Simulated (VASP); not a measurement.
CdTe (zinc blende): the PBEsol gap over mesh and path against the volume, with the cell scaled uniformly; PBEsol's own equilibrium is at 34.080 Å³/atom. VASP (PAW), 400 eV cut-off, 8×8×8 Γ-centred mesh, Gaussian smearing of 0.050 eV, potentials Cd Te.  Fit the value as a straight line in ln V.

```tsv
V (Å³/atom)	PBEsol gap over mesh and path (eV)
29.99	1.045
31.013	0.942
32.035	0.842
33.058	0.747
34.08	0.656
35.102	0.569
```

Problem. Fit the rows as the text says and predict the value at 36.125.

Solution. The slope against ln V is -3.03 eV, the volume deformation potential of this gap. The line misses the rows by up to 0.002 and gives 0.480 at 36.125. The run gave 0.487, +0.007 from the line.

Left out are failed runs and those whose mesh is unfit for this quantity.

The compound is CdTe in the zinc blende structure.
